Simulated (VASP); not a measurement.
Output of a VASP run:

### OUTCAR
```
 ion  position               nearest neighbor table
   1  0.375  0.125  0.167-  49 2.37  63 2.37  80 2.37  58 2.37
   2  0.375  0.125  0.500-  50 2.37  67 2.37  84 2.37  53 2.37
   3  0.375  0.125  0.833-  54 2.37  76 2.37  57 2.37  71 2.37
   4  0.375  0.625  0.167-  61 2.37  51 2.37  92 2.37  70 2.37
   5  0.375  0.625  0.500-  62 2.37  55 2.37  96 2.37  65 2.37
   6  0.375  0.625  0.833-  66 2.37  88 2.37  69 2.37  59 2.37
   7  0.875  0.125  0.167-  73 2.37  87 2.37  56 2.37  82 2.37
   8  0.875  0.125  0.500-  74 2.37  91 2.37  60 2.37  77 2.37
   9  0.875  0.125  0.833-  78 2.37  52 2.37  81 2.37  95 2.37
  10  0.875  0.625  0.167-  85 2.37  75 2.37  68 2.37  94 2.37
  11  0.875  0.625  0.500-  86 2.37  79 2.37  72 2.37  89 2.37
  12  0.875  0.625  0.833-  90 2.37  64 2.37  93 2.37  83 2.37
  13  0.000  0.000  0.000-  95 2.32  82 2.32  49 2.32  64 2.32
  14  0.125  0.375  0.167-  49 2.32  75 2.32  52 2.32  62 2.32
  15  0.000  0.000  0.333-  87 2.32  53 2.32  68 2.32  74 2.32
  16  0.125  0.375  0.500-  79 2.32  56 2.32  66 2.32  53 2.32
  17  0.000  0.000  0.667-  72 2.32  78 2.32  57 2.32  91 2.32
  18  0.125  0.375  0.833-  60 2.32  70 2.32  57 2.32  83 2.32
  19  0.000  0.500  0.000-  83 2.32  94 2.32  61 2.32  52 2.32
  20  0.125  0.875  0.167-  61 2.32  87 2.32  64 2.32  50 2.32
  21  0.000  0.500  0.333-  75 2.32  65 2.32  56 2.32  86 2.32
  22  0.125  0.875  0.500-  91 2.32  68 2.32  54 2.32  65 2.32
  23  0.000  0.500  0.667-  60 2.32  90 2.32  69 2.32  79 2.32
  24  0.125  0.875  0.833-  58 2.32  72 2.32  69 2.32  95 2.32
  25  0.500  0.000  0.000-  71 2.32  58 2.32  73 2.32  88 2.32
  26  0.625  0.375  0.167-  73 2.32  51 2.32  76 2.32  86 2.32
  27  0.500  0.000  0.333-  63 2.32  77 2.32  92 2.32  50 2.32
  28  0.625  0.375  0.500-  55 2.32  80 2.32  90 2.32  77 2.32
  29  0.500  0.000  0.667-  96 2.32  54 2.32  81 2.32  67 2.32
  30  0.625  0.375  0.833-  84 2.32  94 2.32  81 2.32  59 2.32
  31  0.500  0.500  0.000-  59 2.32  70 2.32  85 2.32  76 2.32
  32  0.625  0.875  0.167-  85 2.32  63 2.32  88 2.32  74 2.32
  33  0.500  0.500  0.333-  51 2.32  89 2.32  80 2.32  62 2.32
  34  0.625  0.875  0.500-  67 2.32  92 2.32  78 2.32  89 2.32
  35  0.500  0.500  0.667-  84 2.32  66 2.32  93 2.32  55 2.32
  36  0.625  0.875  0.833-  82 2.32  96 2.32  93 2.32  71 2.32
  37  0.250  0.250  0.000-  58 2.46  51 2.46  57 2.46  52 2.46
  38  0.250  0.250  0.333-  55 2.46  49 2.46  56 2.46  50 2.46
  39  0.250  0.250  0.667-  60 2.46  54 2.46  53 2.46  59 2.46
  40  0.250  0.750  0.000-  70 2.46  63 2.46  69 2.46  64 2.46
  41  0.250  0.750  0.333-  67 2.46  61 2.46  68 2.46  62 2.46
  42  0.250  0.750  0.667-  72 2.46  66 2.46  65 2.46  71 2.46
  43  0.750  0.250  0.000-  82 2.46  75 2.46  81 2.46  76 2.46
  44  0.750  0.250  0.333-  79 2.46  73 2.46  80 2.46  74 2.46
  45  0.750  0.250  0.667-  84 2.46  78 2.46  77 2.46  83 2.46
  46  0.750  0.750  0.000-  94 2.46  87 2.46  93 2.46  88 2.46
  47  0.750  0.750  0.333-  91 2.46  85 2.46  92 2.46  86 2.46
  48  0.750  0.750  0.667-  96 2.46  90 2.46  89 2.46  95 2.46
  49  0.182  0.186  0.159-  14 2.32  13 2.32   1 2.37  38 2.46
  50  0.314  0.053  0.331-  20 2.32  27 2.32   2 2.37  38 2.46
  51  0.447  0.443  0.174-  26 2.32  33 2.32   4 2.37  37 2.46
  52  0.057  0.318  0.002-  14 2.32  19 2.32   9 2.37  37 2.46
  53  0.182  0.186  0.493-  16 2.32  15 2.32   2 2.37  39 2.46
  54  0.314  0.053  0.664-  22 2.32  29 2.32   3 2.37  39 2.46
  55  0.447  0.443  0.507-  28 2.32  35 2.32   5 2.37  38 2.46
  56  0.057  0.318  0.336-  16 2.32  21 2.32   7 2.37  38 2.46
  57  0.182  0.186  0.826-  18 2.32  17 2.32   3 2.37  37 2.46
  58  0.314  0.053  0.998-  24 2.32  25 2.32   1 2.37  37 2.46
  59  0.447  0.443  0.841-  30 2.32  31 2.32   6 2.37  39 2.46
  60  0.057  0.318  0.669-  18 2.32  23 2.32   8 2.37  39 2.46
  61  0.182  0.686  0.159-  20 2.32  19 2.32   4 2.37  41 2.46
  62  0.314  0.553  0.331-  14 2.32  33 2.32   5 2.37  41 2.46
  63  0.447  0.943  0.174-  32 2.32  27 2.32   1 2.37  40 2.46
  64  0.057  0.818  0.002-  20 2.32  13 2.32  12 2.37  40 2.46
  65  0.182  0.686  0.493-  22 2.32  21 2.32   5 2.37  42 2.46
  66  0.314  0.553  0.664-  16 2.32  35 2.32   6 2.37  42 2.46
  67  0.447  0.943  0.507-  34 2.32  29 2.32   2 2.37  41 2.46
  68  0.057  0.818  0.336-  22 2.32  15 2.32  10 2.37  41 2.46
  69  0.182  0.686  0.826-  24 2.32  23 2.32   6 2.37  40 2.46
  70  0.314  0.553  0.998-  18 2.32  31 2.32   4 2.37  40 2.46
  71  0.447  0.943  0.841-  36 2.32  25 2.32   3 2.37  42 2.46
  72  0.057  0.818  0.669-  24 2.32  17 2.32  11 2.37  42 2.46
  73  0.682  0.186  0.159-  26 2.32  25 2.32   7 2.37  44 2.46
  74  0.814  0.053  0.331-  32 2.32  15 2.32   8 2.37  44 2.46
  75  0.947  0.443  0.174-  14 2.32  21 2.32  10 2.37  43 2.46
  76  0.557  0.318  0.002-  26 2.32  31 2.32   3 2.37  43 2.46
  77  0.682  0.186  0.493-  28 2.32  27 2.32   8 2.37  45 2.46
  78  0.814  0.053  0.664-  34 2.32  17 2.32   9 2.37  45 2.46
  79  0.947  0.443  0.507-  16 2.32  23 2.32  11 2.37  44 2.46
...
```

**OSZICAR**
```
       N       E                     dE             d eps       ncg     rms          rms(c)
DAV:   1     0.100658917660E+05    0.10066E+05   -0.27001E+05   892   0.176E+03
DAV:   2     0.220595081273E+04   -0.78599E+04   -0.76003E+04   892   0.507E+02
DAV:   3    -0.303043466763E+01   -0.22090E+04   -0.20276E+04   980   0.255E+02
DAV:   4    -0.398837374329E+03   -0.39581E+03   -0.38436E+03  1408   0.114E+02
DAV:   5    -0.420951950507E+03   -0.22115E+02   -0.21541E+02  1400   0.337E+01    0.622E+01
RMM:   6    -0.417077750849E+03    0.38742E+01   -0.44684E+02   897   0.651E+01    0.402E+01
RMM:   7    -0.388911903514E+03    0.28166E+02   -0.16907E+02   992   0.413E+01    0.222E+01
RMM:   8    -0.392408854281E+03   -0.34970E+01   -0.36256E+01  1056   0.124E+01    0.155E+01
RMM:   9    -0.390281581596E+03    0.21273E+01   -0.15513E+01   997   0.114E+01    0.493E+00
RMM:  10    -0.390217572695E+03    0.64009E-01   -0.54291E+00  1130   0.352E+00    0.401E+00
RMM:  11    -0.390092063960E+03    0.12551E+00   -0.90163E-01  1116   0.190E+00    0.310E+00
RMM:  12    -0.390047003383E+03    0.45061E-01   -0.36460E-01  1112   0.930E-01    0.112E+00
RMM:  13    -0.390051327380E+03   -0.43240E-02   -0.15406E-01  1137   0.543E-01    0.263E-01
RMM:  14    -0.390051983902E+03   -0.65652E-03   -0.29355E-02  1100   0.290E-01    0.222E-01
RMM:  15    -0.390054229546E+03   -0.22456E-02   -0.18114E-02  1005   0.241E-01    0.343E-01
RMM:  16    -0.390052845500E+03    0.13840E-02   -0.12013E-02  1121   0.253E-01    0.219E-01
RMM:  17    -0.390052746866E+03    0.98634E-04   -0.28482E-03  1161   0.753E-02    0.990E-02
RMM:  18    -0.390052556310E+03    0.19056E-03   -0.13643E-03  1022   0.634E-02    0.646E-02
RMM:  19    -0.390052576102E+03   -0.19792E-04   -0.43124E-04   934   0.340E-02    0.147E-02
RMM:  20    -0.390052578822E+03   -0.27200E-05   -0.90669E-05   720   0.122E-02
   1 F= -.39005258E+03 E0= -.39004068E+03  d E =-.390053E+03
       N       E                     dE             d eps       ncg     rms          rms(c)
DAV:   1    -0.390054006004E+03   -0.14299E-02   -0.45291E-01   980   0.895E-01    0.394E-01
RMM:   2    -0.390056743965E+03   -0.27380E-02   -0.32398E-02  1090   0.456E-01    0.117E-01
RMM:   3    -0.390058019589E+03   -0.12756E-02   -0.14463E-02  1138   0.227E-01    0.164E-01
RMM:   4    -0.390058002666E+03    0.16923E-04   -0.29444E-03  1088   0.108E-01    0.103E-01
RMM:   5    -0.390057967654E+03    0.35012E-04   -0.43711E-04   886   0.300E-02    0.890E-02
RMM:   6    -0.390057849095E+03    0.11856E-03   -0.66475E-04  1046   0.419E-02    0.251E-02
RMM:   7    -0.390057899213E+03   -0.50119E-04   -0.27505E-04  1016   0.246E-02    0.338E-02
RMM:   8    -0.390057880376E+03    0.18837E-04   -0.30059E-05   603   0.178E-02    0.281E-02
RMM:   9    -0.390057846249E+03    0.34127E-04   -0.16588E-04   843   0.169E-02    0.626E-03
RMM:  10    -0.390057848761E+03   -0.25117E-05   -0.27747E-05   609   0.162E-02
   2 F= -.39005785E+03 E0= -.39004463E+03  d E =-.526994E-02
```

### OUTCAR
```
------------------------ aborting loop because EDIFF is reached ----------------------------------------
  FORCE on cell =-STRESS in cart. coord.  units (eV):
  Direction    XX          YY          ZZ          XY          YZ          ZX
  --------------------------------------------------------------------------------------
  Total       -0.9826146     -0.5654049     -3.8224213     -1.6040442     -1.4583706     -1.4309295
  in kB       -0.8014612     -0.4611677     -3.1177255     -1.3083250     -1.1895076     -1.1671255
  external PRESSURE =      -1.4601181 kB  Pullay stress =       0.0000000 kB
  volume of cell :     1964.32
      direct lattice vectors                 reciprocal lattice vectors
    -5.470113945  5.470113958 10.941258174     0.000000000  0.091405774  0.045698583
     5.470113945 -5.470113958 10.941258174     0.091405774 -0.000000000  0.045698583
     8.205170938  8.205170917-16.411887261     0.060937183  0.060937183  0.000000000
 POSITION                                       TOTAL-FORCE (eV/Angst)
 -----------------------------------------------------------------------------------
      0.00008      2.73471      2.73525         0.002851     -0.003307     -0.002712
      2.73513      5.46976     -2.73537         0.002851     -0.003307     -0.002712
      5.47018      8.20482     -8.20600         0.002851     -0.003307     -0.002712
      2.73513     -0.00035      8.20588         0.002851     -0.003307     -0.002712
      5.47019      2.73470      2.73525         0.002851     -0.003307     -0.002712
      8.20524      5.46976     -2.73537         0.002851     -0.003307     -0.002712
     -2.73498      5.46976      8.20588         0.002851     -0.003307     -0.002712
      0.00007      8.20482      2.73525         0.002851     -0.003307     -0.002712
      2.73513     10.93987     -2.73537         0.002851     -0.003307     -0.002712
      0.00008      2.73471     13.67651         0.002851     -0.003307     -0.002712
      2.73513      5.46976      8.20588         0.002851     -0.003307     -0.002712
      5.47018      8.20482      2.73526         0.002851     -0.003307     -0.002712
      8.20513      8.20490    -16.41092        -0.000267     -0.002904      0.014490
      2.73416     -0.00016      2.73571        -0.013572     -0.002348      0.005600
      2.73501      2.73479     -5.46966        -0.000267     -0.002904      0.014490
      5.46922      2.73489     -2.73491        -0.013572     -0.002348      0.005600
      5.47007      5.46985    -10.94030        -0.000267     -0.002904      0.014490
      8.20427      5.46995     -8.20553        -0.013572     -0.002348      0.005600
     10.94018      5.46985    -10.94029        -0.000267     -0.002904      0.014490
      5.46922     -2.73522      8.20634        -0.013572     -0.002348      0.005600
      5.47007     -0.00027      0.00097        -0.000267     -0.002904      0.014490
      8.20428     -0.00017      2.73572        -0.013572     -0.002348      0.005600
      8.20513      2.73479     -5.46967        -0.000267     -0.002904      0.014490
     10.93933      2.73489     -2.73491        -0.013572     -0.002348      0.005600
      5.47007     10.93996    -10.94029        -0.000267     -0.002904      0.014490
     -0.00089      2.73489      8.20634        -0.013572     -0.002348      0.005600
     -0.00005      5.46985      0.00097        -0.000267     -0.002904      0.014490
      2.73416      5.46995      2.73572        -0.013572     -0.002348      0.005600
      2.73502      8.20491     -5.46967        -0.000267     -0.002904      0.014490
      5.46922      8.20500     -2.73491        -0.013572     -0.002348      0.005600
      8.20513      8.20490     -5.46967        -0.000267     -0.002904      0.014490
      2.73416     -0.00016     13.67697        -0.013572     -0.002348      0.005600
      2.73501      2.73479      5.47160        -0.000267     -0.002904      0.014490
      5.46922      2.73489      8.20635        -0.013572     -0.002348      0.005600
      5.47007      5.46985      0.00096        -0.000267     -0.002904      0.014490
      8.20427      5.46995      2.73572        -0.013572     -0.002348      0.005600
      0.00015      0.00041      5.47014        -0.000652      0.000321      0.004516
      2.73520      2.73547     -0.00048        -0.000652      0.000321      0.004516
      5.47027      5.47053     -5.47112        -0.000652      0.000321      0.004516
      2.73521     -2.73464     10.94077        -0.000652      0.000321      0.004516
      5.47026      0.00041      5.47015        -0.000652      0.000321      0.004516
      8.20532      2.73547     -0.00049        -0.000652      0.000321      0.004516
     -2.73491      2.73547     10.94077        -0.000652      0.000321      0.004516
      0.00015      5.47053      5.47015        -0.000652      0.000321      0.004516
      2.73521      8.20559     -0.00049        -0.000652      0.000321      0.004516
      0.00015      0.00041     16.41140        -0.000652      0.000321      0.004516
      2.73520      2.73547     10.94077        -0.000652      0.000321      0.004516
      5.47027      5.47053      5.47013        -0.000652      0.000321      0.004516
      1.32364      1.28516      1.41345        -0.010943     -0.021852      0.016274
      1.28697      4.14537     -1.41300        -0.006329      0.008300     -0.019960
      1.41137      1.44941      6.88269         0.014312      0.018624      0.003333
      1.44885     -1.40946      4.05730         0.014601      0.003166     -0.021540
      4.05870      4.02022     -4.05719        -0.010943     -0.021852      0.016274
      4.02202      6.88043     -6.88362        -0.006329      0.008300     -0.019960
      4.14643      4.18447      1.41206         0.014312      0.018624      0.003333
      4.18390      1.32560     -1.41332         0.014601      0.003166     -0.021540
...
```
(Selected blocks of OUTCAR.)

### POSCAR
```
Cu24Sn12Zn12S48
1
   -5.4701139446     5.4701139584    10.9412581738
    5.4701139446    -5.4701139584    10.9412581738
    8.2051709376     8.2051709169   -16.4118872607
Zn Cu Sn S
12 24 12 48
Direct
  0.3750000000   0.1250000000   0.1666670000
  0.3750000000   0.1250000000   0.5000000000
  0.3750000000   0.1250000000   0.8333330000
  0.3750000000   0.6250000000   0.1666670000
  0.3750000000   0.6250000000   0.5000000000
  0.3750000000   0.6250000000   0.8333330000
  0.8750000000   0.1250000000   0.1666670000
  0.8750000000   0.1250000000   0.5000000000
  0.8750000000   0.1250000000   0.8333330000
  0.8750000000   0.6250000000   0.1666670000
  0.8750000000   0.6250000000   0.5000000000
  0.8750000000   0.6250000000   0.8333330000
  0.0000000000   0.0000000000   0.0000000000
  0.1250000000   0.3750000000   0.1666670000
  1.0000000000   0.0000000000   0.3333330000
  0.1250000000   0.3750000000   0.5000000000
  1.0000000000   0.0000000000   0.6666670000
  0.1250000000   0.3750000000   0.8333330000
  0.0000000000   0.5000000000   0.0000000000
  0.1250000000   0.8750000000   0.1666670000
  1.0000000000   0.5000000000   0.3333330000
  0.1250000000   0.8750000000   0.5000000000
  1.0000000000   0.5000000000   0.6666670000
  0.1250000000   0.8750000000   0.8333330000
  0.5000000000   0.0000000000   0.0000000000
  0.6250000000   0.3750000000   0.1666670000
  0.5000000000   0.0000000000   0.3333330000
  0.6250000000   0.3750000000   0.5000000000
  0.5000000000   0.0000000000   0.6666670000
  0.6250000000   0.3750000000   0.8333330000
  0.5000000000   0.5000000000   0.0000000000
  0.6250000000   0.8750000000   0.1666670000
  0.5000000000   0.5000000000   0.3333330000
  0.6250000000   0.8750000000   0.5000000000
  0.5000000000   0.5000000000   0.6666670000
  0.6250000000   0.8750000000   0.8333330000
  0.2500000000   0.2500000000   0.0000000000
  0.2500000000   0.2500000000   0.3333330000
  0.2500000000   0.2500000000   0.6666670000
  0.2500000000   0.7500000000   0.0000000000
  0.2500000000   0.7500000000   0.3333330000
  0.2500000000   0.7500000000   0.6666670000
  0.7500000000   0.2500000000   0.0000000000
  0.7500000000   0.2500000000   0.3333330000
  0.7500000000   0.2500000000   0.6666670000
  0.7500000000   0.7500000000   0.0000000000
  0.7500000000   0.7500000000   0.3333330000
  0.7500000000   0.7500000000   0.6666670000
  0.1821600000   0.1856200000   0.1591930000
  0.3143800000   0.0531700000   0.3310270000
  0.4468300000   0.4433700000   0.1741400000
  0.0566300000   0.3178400000   0.0023070000
  0.1821600000   0.1856200000   0.4925270000
  0.3143800000   0.0531700000   0.6643600000
  0.4468300000   0.4433700000   0.5074730000
  0.0566300000   0.3178400000   0.3356400000
  0.1821600000   0.1856200000   0.8258600000
  0.3143800000   0.0531700000   0.9976930000
  0.4468300000   0.4433700000   0.8408070000
  0.0566300000   0.3178400000   0.6689730000
  0.1821600000   0.6856200000   0.1591930000
  0.3143800000   0.5531700000   0.3310270000
  0.4468300000   0.9433700000   0.1741400000
  0.0566300000   0.8178400000   0.0023070000
  0.1821600000   0.6856200000   0.4925270000
  0.3143800000   0.5531700000   0.6643600000
  0.4468300000   0.9433700000   0.5074730000
  0.0566300000   0.8178400000   0.3356400000
  0.1821600000   0.6856200000   0.8258600000
  0.3143800000   0.5531700000   0.9976930000
  0.4468300000   0.9433700000   0.8408070000
  0.0566300000   0.8178400000   0.6689730000
  0.6821600000   0.1856200000   0.1591930000
  0.8143800000   0.0531700000   0.3310270000
  0.9468300000   0.4433700000   0.1741400000
  0.5566300000   0.3178400000   0.0023070000
  0.6821600000   0.1856200000   0.4925270000
  0.8143800000   0.0531700000   0.6643600000
  0.9468300000   0.4433700000   0.5074730000
  0.5566300000   0.3178400000   0.3356400000
  0.6821600000   0.1856200000   0.8258600000
  0.8143800000   0.0531700000   0.9976930000
  0.9468300000   0.4433700000   0.8408070000
  0.5566300000   0.3178400000   0.6689730000
  0.6821600000   0.6856200000   0.1591930000
  0.8143800000   0.5531700000   0.3310270000
  0.9468300000   0.9433700000   0.1741400000
  0.5566300000   0.8178400000   0.0023070000
  0.6821600000   0.6856200000   0.4925270000
  0.8143800000   0.5531700000   0.6643600000
  0.9468300000   0.9433700000   0.5074730000
  0.5566300000   0.8178400000   0.3356400000
  0.6821600000   0.6856200000   0.8258600000
  0.8143800000   0.5531700000   0.9976930000
  0.9468300000   0.9433700000   0.8408070000
  0.5566300000   0.8178400000   0.6689730000
```

**Question.** Reconstruct the remaining input files.

**Answer.** One answer among several that fit: the input of the run itself, PBE GGA, plane waves, VASP's PBE PAW potentials (set 64).

INCAR:
```
SYSTEM = Cu24Sn12Zn12S48
PREC = Normal
ENCUT = 400
EDIFF = 1E-5
NELM = 100
ALGO = Fast
LREAL = Auto
LASPH = .TRUE.
ISMEAR = 0
SIGMA = 0.05
GGA = PE
LMAXMIX = 4
LWAVE = .TRUE.
LCHARG = .FALSE.
NELMIN = 4
SYMPREC = 1E-4
IBRION = 2
ISIF = 2
NSW = 20
EDIFFG = -0.03
```

**KPOINTS**
```
Automatic mesh
0
Gamma
1 1 1
0 0 0
```

POTCAR, in this order: Zn Cu Sn S (PBE.64 set). Program: vasp_gam.

The supercell is sampled at Γ alone, which is coarse: total energies, pressure and levels can be off, energies of defects by several tenths of an eV.

The cell is a supercell, built from a database entry that may be metastable or hypothetical.
